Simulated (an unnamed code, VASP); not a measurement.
# Cross-check of TaS2 (zigzag TaS2 ribbon N=6 bare edges) between VASP and the unnamed code, part 3 of 3

Wanted: the spread between two codes on one cell, functional and k mesh. Of the first pair: The structure shown is the start of the unnamed-code relaxation below; VASP solves that cell, so the two are compared at the walk's first step.

VASP 6.6.1 and the unnamed code.

So far. Step 4 (Side by side): The forces differ by 40 meV/Å r.m.s., which is 7.4 % of the r.m.s. force of 0.543 eV/Å (both taken over all components). Moments aren't recorded for both runs of this pair, so they may hold unlike magnetic states. Step 6 (unnamed code: relaxation, PBE): This is the run of step 2 again, met here at its other cell.

## Step 7: VASP: single point, PBE, cell relaxed in part, pair 2

Level of this step: PBE, spin-polarised from a ferromagnetic start; plane waves and PAW (Ta_pv, S) (VASP).

The same cell, functional, mesh and smearing now go to VASP, with its own data sets.

INCAR

```
SYSTEM = TaS2
PREC = Accurate
ENCUT = 500
EDIFF = 1E-06
NELM = 200
ISMEAR = -1
SIGMA = 0.05
LREAL = .FALSE.
ALGO = Normal
GGA = PE
NBANDS = 97
ISPIN = 2
MAGMOM = 0.05 0.01 0.13 -0 0.07 0.04 0 0 0.01 0.01 0.22 0.22 0 0 0.01 0.01 0.02 0.02
LASPH = .TRUE.
LMAXMIX = 4
LORBIT = 11
LWAVE = .FALSE.
LCHARG = .FALSE.
ISIF = 2
GGA_COMPAT = .FALSE.
KPAR = 4
```

POSCAR

```
TaS2
1.0
   22.4270000000      0.0000000000      0.0000000000
    0.0000000000     10.1400000000      0.0000000000
    0.0000000000      0.0000000000      3.3107241380
Ta S
6 12
Direct
    0.1716750775      0.5000000000      0.0000000000
    0.4108749139      0.5000000000      0.0000000000
    0.6693024834      0.5000000000      0.0000000000
    0.2825479056      0.5000000000      0.5000000000
    0.5439224732      0.5000000000      0.5000000000
    0.8036306045      0.5000000000      0.5000000000
    0.3261020179      0.6557509882      0.0000000000
    0.3261020179      0.3442490118      0.0000000000
    0.5849286476      0.6565347177      0.0000000000
    0.5849286476      0.3434652823      0.0000000000
    0.8468546470      0.6481126897      0.0000000000
    0.8468546470      0.3518873103      0.0000000000
    0.1931742034      0.6675992742      0.5000000000
    0.1931742034      0.3324007258      0.5000000000
    0.4565017335      0.6521590603      0.5000000000
    0.4565017335      0.3478409397      0.5000000000
    0.7159092845      0.6521973796      0.5000000000
    0.7159092845      0.3478026204      0.5000000000
```

KPOINTS

```
Automatic mesh
0
Gamma
1 1 24
0 0 0
```

The projector-augmented-wave data sets are Ta_pv and S (PBE family, release 64).

The run is started by

```console
$ mpirun -np 4 vasp_std
```

Output:

```text
[banner, memory and clock lines left out]
running    4 mpi-ranks, on    1 nodes
[...]
[... a notice as in an earlier step ...]

 LDA part: xc-table for (Slater+PW92), standard interpolation
 POSCAR, INCAR and KPOINTS ok, starting setup
[...]
entering main loop
       N       E                     dE             d eps       ncg     rms          rms(c)
DAV:   1     0.102861125524E+04    0.10286E+04   -0.62681E+04  6076   0.115E+03
DAV:   2    -0.473152993255E+02   -0.10759E+04   -0.10379E+04  6369   0.268E+02
DAV:   3    -0.144168494983E+03   -0.96853E+02   -0.95388E+02  6144   0.754E+01
DAV:   4    -0.147474381232E+03   -0.33059E+01   -0.32812E+01  6504   0.147E+01
[...]
DAV:  41    -0.136048128702E+03   -0.24171E-05   -0.20888E-06  4584   0.227E-03    0.241E-03
DAV:  42    -0.136048129912E+03   -0.12104E-05   -0.18619E-06  4008   0.200E-03    0.211E-03
DAV:  43    -0.136048130694E+03   -0.78204E-06   -0.24356E-06  4240   0.209E-03
   1 F= -.13604813E+03 E0= -.13599425E+03  d E =-.107758E+00  mag=     1.4037
```

OUTCAR, selected parts (step 7):

```text
  Total       -0.4307366      0.2819931     -0.1176263      0.0000000      0.0000000      0.0000000
  in kB       -0.9166219      0.6000907     -0.2503127      0.0000000      0.0000000      0.0000000
  external PRESSURE =      -0.1889480 kB  Pullay stress =       0.0000000 kB

 POSITION                                       TOTAL-FORCE (eV/Angst)
 -----------------------------------------------------------------------------------
      3.85016      5.07000      0.00000        -0.002223      0.000000     -0.000000
      9.21469      5.07000      0.00000         0.002896      0.000000     -0.000000
     15.01045      5.07000      0.00000         0.006823      0.000000     -0.000000
      6.33670      5.07000      1.65536        -0.010972      0.000000     -0.000000
     12.19855      5.07000      1.65536         0.003555      0.000000     -0.000000
     18.02302      5.07000      1.65536        -0.028030      0.000000     -0.000000
      7.31349      6.64932      0.00000        -0.000389      0.005441     -0.000000
      7.31349      3.49068      0.00000        -0.000389     -0.005441      0.000000
     13.11819      6.65726      0.00000        -0.000216      0.005987     -0.000000
     13.11819      3.48274      0.00000        -0.000216     -0.005987     -0.000000
     18.99241      6.57186      0.00000         0.010736     -0.002540     -0.000000
     18.99241      3.56814      0.00000         0.010736      0.002540     -0.000000
      4.33232      6.76946      1.65536         0.004739      0.009327      0.000000
      4.33232      3.37054      1.65536         0.004739     -0.009327     -0.000000
[...]
-----------------------------------------------------------------------------------
    total drift:                               -0.000315      0.000000      0.000000

  FREE ENERGIE OF THE ION-ELECTRON SYSTEM (eV)
  ---------------------------------------------------
  free  energy   TOTEN  =      -136.0481306943 eV

  energy  without entropy=     -135.9403728858  energy(sigma->0) =     -135.99425179

 magnetization (x)
# of ion       s       p       d       tot
------------------------------------------
    1        0.002   0.001   0.055   0.057
    2        0.000   0.000   0.015   0.016
    3        0.002   0.005   0.164   0.172
    4       -0.000   0.000  -0.005  -0.005
    5        0.002   0.005   0.091   0.098
    6       -0.001   0.002   0.053   0.054
    7        0.000   0.002   0.000   0.002
    8        0.000   0.002   0.000   0.002
    9        0.000   0.007   0.000   0.008
   10        0.000   0.007   0.000   0.008
   11        0.006   0.202   0.000   0.208
   12        0.006   0.202   0.000   0.208
   13        0.000   0.001   0.000   0.001
[...]
--------------------------------------------------
tot          0.021   0.473   0.373   0.868

[... 1 part as in an earlier step ...]

[... 2 further parts left out ...]
[key lines of the parts left out:]
E-fermi :  -0.6323
```

## Step 8: Comparison

What differs besides the data sets and the points named for the pairs above, as far as they apply: the data sets hold 150 valence electrons in the unnamed code (on its default PAW (the set named soft_2) files) and 138 in VASP; the cutoff is 420 eV in the unnamed code and 500 eV in VASP; the unnamed code's pressure holds a Pulay correction, VASP's none; site moments are counted in spheres of each program's own size. Total energies have different zeros and are not compared.

Compared:

| quantity | unnamed code | VASP | difference |
| --- | --- | --- | --- |
| pressure (GPa) | 0.00 | -0.02 | +0.02 |
| total moment (μB) | 1.40 | 1.40 | 0.00 |
| moment on S11 (μB) | 0.22 | 0.21 | +0.02 |
| moment on S12 (μB) | 0.22 | 0.21 | +0.02 |
| moment on Ta3 (μB) | 0.13 | 0.17 | -0.05 |
| moment on Ta5 (μB) | 0.07 | 0.10 | -0.03 |
| moment on Ta1 (μB) | 0.05 | 0.06 | -0.01 |
| moment on Ta6 (μB) | 0.04 | 0.05 | -0.01 |

The largest component of a force difference here is 20 meV/Å.

## Step 9: Results

| Item | Value |
| --- | --- |
| r.m.s. force difference (single point, PBE, start cell, pair 1) | 7.4 % of the r.m.s. force |
| difference in total moment (single point, PBE, cell relaxed in part, pair 2) | 1.3e-4 μB |

The r.m.s. force difference is 7.4 % of the r.m.s. force (single point, PBE, start cell, pair 1), beyond the 3 % picked in this series as the mark of a large difference. The data sets hold unlike numbers of valence electrons (150 in the unnamed code and 138 in VASP), so part of the differences may come from the potentials. Single point, PBE, start cell, pair 1, VASP with the data sets Ta_sv_GW and S: r.m.s. force difference goes from 40 to 11 meV/Å. Such differences can come from data sets, numerical settings and the points named under the comparisons, not from the functional's error against experiment.

[Lines on the potential files, build, host, timing and source positions are cut from VASP's logs without a mark.]

[Logs are printed without paths, hosts, clocks, repeated set-up lines and the standing remarks that a program may print on its own settings, such as how far it seeks lower states.]

[Hosts, paths, dates, database ids (printed as entryN), source tags and the programs' standing remarks are cut or masked in the printed files.]

[VASP runs that did not converge can be left out without a line of their own.]
